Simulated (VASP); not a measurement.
Computed with rev-vdW-DF2, VASP's PBE PAW potentials (set 64) (plane waves; VASP 6.6.1).

Input for VASP

POSCAR:
```
TiS2
1
    1.6676333002    -2.8884259531     0.0000000000
    1.6676333002     2.8884259531     0.0000000000
   -0.0000000000    -0.0000000000     5.7211368701
Ti S
1 2
Direct
  0.0000000000   0.0000000000   0.0000000000
  0.3333330000   0.6666670000   0.2511289507
  0.6666670000   0.3333330000   0.7488710493
```

### KPOINTS
```
Automatic mesh
0
Gamma
10 10 5
0 0 0
```

**INCAR**
```
SYSTEM = TiS2
PREC = Accurate
ENCUT = 520
EDIFF = 1E-6
NELM = 100
ALGO = Normal
LREAL = .FALSE.
LASPH = .TRUE.
ISMEAR = 1
SIGMA = 0.1
GGA = MK
PARAM1 = 0.1234568
PARAM2 = 0.7114
ZAB_VDW = -1.8867
LUSE_VDW = .TRUE.
AGGAC = 0.0
LMAXMIX = 4
LWAVE = .FALSE.
LCHARG = .FALSE.
IBRION = 2
ISIF = 3
NSW = 60
EDIFFG = -0.02
```

POTCAR, in this order: Ti_sv S (PBE.64 set). Program: vasp_std.

The resulting files:

### OSZICAR
```
       N       E                     dE             d eps       ncg     rms          rms(c)
DAV:   1     0.212942377237E+03    0.21294E+03   -0.11923E+04  1856   0.152E+03
DAV:   2     0.226864498308E+01   -0.21067E+03   -0.20854E+03  2072   0.384E+02
DAV:   3    -0.179649590564E+02   -0.20234E+02   -0.19874E+02  2936   0.108E+02
DAV:   4    -0.184875574534E+02   -0.52260E+00   -0.52243E+00  2360   0.184E+01
DAV:   5    -0.185118269235E+02   -0.24269E-01   -0.24269E-01  3040   0.328E+00    0.152E+01
DAV:   6    -0.161455245128E+02    0.23663E+01   -0.41085E+01  2568   0.523E+01    0.115E+01
DAV:   7    -0.152558006391E+02    0.88972E+00   -0.21497E+01  2672   0.335E+01    0.600E+00
DAV:   8    -0.150538391095E+02    0.20196E+00   -0.39059E+00  2400   0.158E+01    0.296E+00
DAV:   9    -0.149904850184E+02    0.63354E-01   -0.47314E-01  2456   0.566E+00    0.642E-01
DAV:  10    -0.149899463687E+02    0.53865E-03   -0.24004E-02  2240   0.136E+00    0.375E-01
DAV:  11    -0.149917191648E+02   -0.17728E-02   -0.16575E-02  2736   0.933E-01    0.327E-01
DAV:  12    -0.149900577817E+02    0.16614E-02   -0.99379E-03  2696   0.707E-01    0.582E-02
DAV:  13    -0.149900867404E+02   -0.28959E-04   -0.12464E-04  2024   0.101E-01    0.315E-02
DAV:  14    -0.149900724960E+02    0.14244E-04   -0.76123E-05  2960   0.619E-02    0.898E-03
DAV:  15    -0.149900726730E+02   -0.17707E-06   -0.15305E-06  1432   0.122E-02
   1 F= -.14990073E+02 E0= -.14990252E+02  d E =-.149901E+02
       N       E                     dE             d eps       ncg     rms          rms(c)
DAV:   1    -0.153284582238E+02   -0.33839E+00   -0.84980E+00  2280   0.375E+01    0.554E+00
DAV:   2    -0.152608388563E+02    0.67619E-01   -0.55531E+00  2216   0.216E+01    0.305E+00
DAV:   3    -0.149992488460E+02    0.26159E+00   -0.18612E+00  2440   0.958E+00    0.106E+00
DAV:   4    -0.149862332966E+02    0.13016E-01   -0.12811E-01  1888   0.320E+00    0.318E-01
DAV:   5    -0.149892199382E+02   -0.29866E-02   -0.16497E-02  2792   0.760E-01    0.300E-01
DAV:   6    -0.149912770315E+02   -0.20571E-02   -0.36686E-03  2960   0.414E-01    0.191E-01
DAV:   7    -0.149923345740E+02   -0.10575E-02   -0.16347E-03  2896   0.205E-01    0.120E-01
DAV:   8    -0.149923383331E+02   -0.37591E-05   -0.11224E-03  2320   0.192E-01    0.347E-02
DAV:   9    -0.149923430721E+02   -0.47390E-05   -0.71731E-05  2640   0.548E-02    0.223E-02
DAV:  10    -0.149923420170E+02    0.10552E-05   -0.80012E-06  2168   0.197E-02    0.992E-03
DAV:  11    -0.149923419942E+02    0.22721E-07   -0.34299E-06  1544   0.117E-02
   2 F= -.14992342E+02 E0= -.14992380E+02  d E =-.226932E-02
       N       E                     dE             d eps       ncg     rms          rms(c)
DAV:   1    -0.150723330413E+02   -0.79991E-01   -0.18844E+00  2256   0.173E+01    0.250E+00
DAV:   2    -0.150373983260E+02    0.34935E-01   -0.77303E-01  2152   0.862E+00    0.124E+00
DAV:   3    -0.150055781527E+02    0.31820E-01   -0.40516E-01  2488   0.431E+00    0.707E-01
DAV:   4    -0.149986207500E+02    0.69574E-02   -0.54613E-02  2080   0.220E+00    0.190E-01
DAV:   5    -0.149994834260E+02   -0.86268E-03   -0.40717E-03  2360   0.434E-01    0.147E-01
DAV:   6    -0.150000385794E+02   -0.55515E-03   -0.92100E-04  3160   0.161E-01    0.938E-02
DAV:   7    -0.150002715219E+02   -0.23294E-03   -0.42440E-04  2608   0.140E-01    0.172E-02
DAV:   8    -0.150002776696E+02   -0.61477E-05   -0.12209E-04  2456   0.645E-02    0.185E-02
DAV:   9    -0.150002792508E+02   -0.15812E-05   -0.18217E-05  2344   0.375E-02    0.542E-03
DAV:  10    -0.150002791742E+02    0.76668E-07   -0.87858E-07  1096   0.103E-02
   3 F= -.15000279E+02 E0= -.15000396E+02  d E =-.102065E-01
       N       E                     dE             d eps       ncg     rms          rms(c)
DAV:   1    -0.150079482278E+02   -0.76690E-02   -0.27032E-01  2040   0.655E+00    0.501E-01
DAV:   2    -0.150049099855E+02    0.30382E-02   -0.34364E-02  1904   0.127E+00    0.397E-01
DAV:   3    -0.150035904949E+02    0.13195E-02   -0.17307E-02  2408   0.106E+00    0.204E-01
DAV:   4    -0.150027722477E+02    0.81825E-03   -0.34697E-03  2440   0.399E-01    0.608E-02
DAV:   5    -0.150027476310E+02    0.24617E-04   -0.22440E-04  2376   0.119E-01    0.299E-02
DAV:   6    -0.150027479222E+02   -0.29122E-06   -0.21321E-05  2512   0.361E-02    0.124E-02
DAV:   7    -0.150027472607E+02    0.66150E-06   -0.47265E-06  1888   0.188E-02
   4 F= -.15002747E+02 E0= -.15002734E+02  d E =-.246809E-02
       N       E                     dE             d eps       ncg     rms          rms(c)
DAV:   1    -0.150056236457E+02   -0.28757E-02   -0.12748E-01  2024   0.450E+00    0.344E-01
DAV:   2    -0.150042532098E+02    0.13704E-02   -0.17111E-02  1944   0.889E-01    0.282E-01
DAV:   3    -0.150035732734E+02    0.67994E-03   -0.85975E-03  2432   0.742E-01    0.141E-01
DAV:   4    -0.150031879312E+02    0.38534E-03   -0.15851E-03  2448   0.273E-01    0.420E-02
DAV:   5    -0.150031765989E+02    0.11332E-04   -0.10209E-04  2376   0.814E-02    0.201E-02
DAV:   6    -0.150031766347E+02   -0.35724E-07   -0.92921E-06  2488   0.236E-02
   5 F= -.15003177E+02 E0= -.15003086E+02  d E =-.289746E-02
       N       E                     dE             d eps       ncg     rms          rms(c)
DAV:   1    -0.150031842941E+02   -0.76952E-05   -0.31470E-04  2048   0.220E-01    0.180E-02
DAV:   2    -0.150031805604E+02    0.37338E-05   -0.34520E-05  1984   0.424E-02    0.131E-02
DAV:   3    -0.150031792677E+02    0.12927E-05   -0.18270E-05  2248   0.347E-02    0.716E-03
DAV:   4    -0.150031781515E+02    0.11162E-05   -0.44520E-06  1448   0.149E-02    0.176E-03
DAV:   5    -0.150031781784E+02   -0.26935E-07   -0.39696E-07  1016   0.636E-03
   6 F= -.15003178E+02 E0= -.15003091E+02  d E =-.289900E-02
       N       E                     dE             d eps       ncg     rms          rms(c)
DAV:   1    -0.150036756348E+02   -0.49748E-03   -0.31295E-02  2040   0.223E+00    0.172E-01
DAV:   2    -0.150033375108E+02    0.33812E-03   -0.43978E-03  1960   0.452E-01    0.141E-01
DAV:   3    -0.150031619606E+02    0.17555E-03   -0.21584E-03  2432   0.372E-01    0.694E-02
DAV:   4    -0.150030674575E+02    0.94503E-04   -0.37928E-04  2432   0.134E-01    0.210E-02
DAV:   5    -0.150030654488E+02    0.20087E-05   -0.24857E-05  2400   0.399E-02    0.979E-03
DAV:   6    -0.150030658272E+02   -0.37842E-06   -0.20834E-06  1880   0.115E-02
   7 F= -.15003066E+02 E0= -.15003016E+02  d E =-.278665E-02
       N       E                     dE             d eps       ncg     rms          rms(c)
DAV:   1    -0.150036695488E+02   -0.60410E-03   -0.25516E-02  2048   0.201E+00    0.155E-01
DAV:   2    -0.150033965367E+02    0.27301E-03   -0.34444E-03  1960   0.399E-01    0.126E-01
DAV:   3    -0.150032575904E+02    0.13895E-03   -0.17222E-03  2432   0.333E-01    0.630E-02
DAV:   4    -0.150031807725E+02    0.76818E-04   -0.31708E-04  2432   0.124E-01    0.187E-02
DAV:   5    -0.150031782024E+02    0.25701E-05   -0.20800E-05  2400   0.364E-02    0.894E-03
DAV:   6    -0.150031780510E+02    0.15143E-06   -0.17091E-06  1768   0.106E-02
   8 F= -.15003178E+02 E0= -.15003094E+02  d E =-.289888E-02
       N       E                     dE             d eps       ncg     rms          rms(c)
DAV:   1    -0.150032618384E+02   -0.83636E-04   -0.55227E-03  1856   0.689E-01    0.627E-02
DAV:   2    -0.150032601246E+02    0.17138E-05   -0.71398E-04  2040   0.203E-01    0.524E-02
DAV:   3    -0.150032331273E+02    0.26997E-04   -0.25664E-04  2448   0.129E-01    0.190E-02
DAV:   4    -0.150032259686E+02    0.71587E-05   -0.36517E-05  2264   0.395E-02    0.102E-02
DAV:   5    -0.150032253888E+02    0.57981E-06   -0.23745E-06  1576   0.138E-02
   9 F= -.15003225E+02 E0= -.15003136E+02  d E =-.473378E-04
```

File OUTCAR:
```
------------------------ aborting loop because EDIFF is reached ----------------------------------------
  FORCE on cell =-STRESS in cart. coord.  units (eV):
  Direction    XX          YY          ZZ          XY          YZ          ZX
  --------------------------------------------------------------------------------------
  Total       -0.0111779     -0.0111779     -0.0459730     -0.0000000     -0.0000000      0.0000000
  in kB       -0.3173379     -0.3173380     -1.3051647     -0.0000000     -0.0000000      0.0000000
  external PRESSURE =      -0.6466135 kB  Pullay stress =       0.0000000 kB
  volume of cell :       56.43
      direct lattice vectors                 reciprocal lattice vectors
     1.691826652 -2.930330083  0.000000000     0.295538553 -0.170629242  0.000000000
     1.691826652  2.930330083 -0.000000000     0.295538553  0.170629242 -0.000000000
     0.000000000  0.000000000  5.691743719    -0.000000000  0.000000000  0.175693083
  FREE ENERGIE OF THE ION-ELECTRON SYSTEM (eV)
  ---------------------------------------------------
  free  energy   TOTEN  =       -15.0032253888 eV

  energy  without entropy=      -15.0029579126  energy(sigma->0) =      -15.00313623

 reached required accuracy - stopping structural energy minimisation
```
(Selected blocks of OUTCAR.)

**CONTCAR**
```
TiS2
   1.00000000000000
     1.6918266519176794   -2.9303300827383634    0.0000000000000000
     1.6918266519176794    2.9303300827383634   -0.0000000000000000
     0.0000000000000000    0.0000000000000000    5.6917437190906099
  Ti              S
     1     2
Direct
     0.0000000000000000    0.0000000000000000    1.0000000000000000
     0.3333330000000032    0.6666669999999968    0.2509534971468581
     0.6666669999999968    0.3333330000000032    0.7490465028531420
```

Energy and stress use the plane-wave basis of the starting cell.

The compound is TiS2 in the 1T layered structure. This run relaxes it. Symmetry was kept, so distortions that lower it aren't found.
